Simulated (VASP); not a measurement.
Output of a VASP run:

OSZICAR:
```
       N       E                     dE             d eps       ncg     rms          rms(c)
DAV:   1    -0.135653706216E+03   -0.13565E+03   -0.68453E-03  2635   0.653E-01    0.301E-01
DAV:   2    -0.135699500607E+03   -0.45794E-01   -0.34708E-01  2635   0.439E+00    0.178E+00
DAV:   3    -0.135651393577E+03    0.48107E-01   -0.23836E-01  2833   0.399E+00    0.867E-02
DAV:   4    -0.135652263721E+03   -0.87014E-03   -0.95399E-03  2396   0.710E-01    0.402E-02
DAV:   5    -0.135652298623E+03   -0.34902E-04   -0.38900E-04  2656   0.101E-01    0.403E-02
DAV:   6    -0.135652281270E+03    0.17353E-04   -0.46300E-05  2540   0.553E-02    0.179E-02
DAV:   7    -0.135652280717E+03    0.55306E-06   -0.13040E-05  2491   0.249E-02    0.681E-03
DAV:   8    -0.135652280887E+03   -0.17012E-06   -0.44162E-07  1016   0.593E-03
   1 F= -.13565228E+03 E0= -.13565370E+03  d E =0.424697E-02
```

### OUTCAR
```
------------------------ aborting loop because EDIFF is reached ----------------------------------------
  FORCE on cell =-STRESS in cart. coord.  units (eV):
  Direction    XX          YY          ZZ          XY          YZ          ZX
  --------------------------------------------------------------------------------------
  Total       -0.4404289     -5.8061854      0.1094049      0.0000000      0.0000000      0.0000000
  in kB       -1.4010573    -18.4701746      0.3480302      0.0000000      0.0000000      0.0000000
  external PRESSURE =      -6.5077339 kB  Pullay stress =       0.0000000 kB
  volume of cell :      503.65
      direct lattice vectors                 reciprocal lattice vectors
     5.956167674  0.000000000  0.000000000     0.167893192 -0.118718417  0.000000000
     2.978083837  4.211646459  0.000000000     0.000000000  0.237436834  0.000000000
     0.000000000  0.000000000 20.077593519     0.000000000  0.000000000  0.049806766
 POSITION                                       TOTAL-FORCE (eV/Angst)
 -----------------------------------------------------------------------------------
      5.95617      2.10582      7.01806        -0.000000      0.000000     -0.004514
      2.97808      2.10582      7.01806         0.000000     -0.000000     -0.004514
      4.46713      0.00000      7.01806         0.000000      0.000000     -0.004514
      1.48904      0.00000      7.01806        -0.000000     -0.000000     -0.004514
      0.00000      0.00000      8.98530        -0.000000      0.000000     -0.005291
      2.97808      0.00000      8.98530         0.000000      0.000000     -0.005291
      1.48904      2.10582      8.98530         0.000000      0.000000     -0.005291
      4.46713      2.10582      8.98530        -0.000000     -0.000000     -0.005291
      5.95617      2.10582     11.09230        -0.000000     -0.000000      0.005291
      2.97808      2.10582     11.09230         0.000000     -0.000000      0.005291
      4.46713      0.00000     11.09230         0.000000     -0.000000      0.005291
      1.48904      0.00000     11.09230        -0.000000     -0.000000      0.005291
      0.00000      0.00000     13.05953        -0.000000      0.000000      0.004514
      2.97808      0.00000     13.05953         0.000000     -0.000000      0.004514
      1.48904      2.10582     13.05953         0.000000     -0.000000      0.004514
      4.46713      2.10582     13.05953        -0.000000      0.000000      0.004514
 -----------------------------------------------------------------------------------
    total drift:                                0.000000      0.000000      0.000000
  FREE ENERGIE OF THE ION-ELECTRON SYSTEM (eV)
  ---------------------------------------------------
  free  energy   TOTEN  =      -135.6522808868 eV

  energy  without entropy=     -135.6565278615  energy(sigma->0) =     -135.65369655

 total charge

# of ion       s       p       d       tot
------------------------------------------
    1        0.578   0.477   3.590   4.645
    2        0.578   0.477   3.590   4.645
    3        0.578   0.477   3.590   4.645
    4        0.578   0.477   3.590   4.645
    5        0.601   0.722   3.609   4.932
    6        0.601   0.722   3.609   4.932
    7        0.601   0.722   3.609   4.932
    8        0.601   0.722   3.609   4.932
    9        0.601   0.722   3.609   4.932
   10        0.601   0.722   3.609   4.932
   11        0.601   0.722   3.609   4.932
   12        0.601   0.722   3.609   4.932
   13        0.578   0.477   3.590   4.645
   14        0.578   0.477   3.590   4.645
   15        0.578   0.477   3.590   4.645
   16        0.578   0.477   3.590   4.645
--------------------------------------------------
tot          9.428   9.592  57.592  76.612
```
(Selected blocks of OUTCAR.)

File POSCAR:
```
V16
1
    5.9561676736     0.0000000000     0.0000000000
    2.9780838368     4.2116464595     0.0000000000
    0.0000000000     0.0000000000    20.0775935190
V
16
Direct
  0.7500000000   0.5000000000   0.3495468137
  0.2500000000   0.5000000000   0.3495468137
  0.7500000000   1.0000000000   0.3495468137
  0.2500000000   0.0000000000   0.3495468137
  0.0000000000   1.0000000000   0.4475285422
  0.5000000000   0.0000000000   0.4475285422
  1.0000000000   0.5000000000   0.4475285422
  0.5000000000   0.5000000000   0.4475285422
  0.7500000000   0.5000000000   0.5524714578
  0.2500000000   0.5000000000   0.5524714578
  0.7500000000   0.0000000000   0.5524714578
  0.2500000000   1.0000000000   0.5524714578
  0.0000000000   0.0000000000   0.6504531863
  0.5000000000   1.0000000000   0.6504531863
  0.0000000000   0.5000000000   0.6504531863
  0.5000000000   0.5000000000   0.6504531863
```

**Question.** Reconstruct the remaining input files.

**Answer.** Several could match; the one computed here: the input of the run itself, PBE GGA, plane waves, VASP's PBE PAW potentials (set 64).

### INCAR
```
# general
SYSTEM   =  V16
PREC     =  Normal
ENCUT    =  400
LREAL    =  .FALSE.   # projection in real space or not
LASPH    =  .TRUE.   # aspherical one-centre terms

# electronic loop
EDIFF    =  1E-6
NELM     =  100   # most electronic steps
NELMIN   =  4
ALGO     =  Normal   # blocked Davidson
LMAXMIX  =  4   # l cut-off of mixed one-centre charges

# smearing
ISMEAR   =  1   # Methfessel-Paxton
SIGMA    =  0.1   # width (eV)

# functional
GGA      =  PE   # PBE

# output
LWAVE    =  .FALSE.
LCHARG   =  .FALSE.
LORBIT   =  11   # lm-projected
LVHAR    =  .TRUE.

# other
LDIPOL   =  .TRUE.
IDIPOL   =  3
DIPOL    =  0.5 0.5 0.5
```

File KPOINTS:
```
Automatic mesh
0
Gamma
5 6 1
0 0 0
```

POTCAR, in this order: V (PBE.64 set). Program: vasp_std. Read from the step before: WAVECAR.

The cell is a thin slab with vacuum, built from V (bcc): (110) face. The run is not spin-polarised, so no magnetic state was tried.
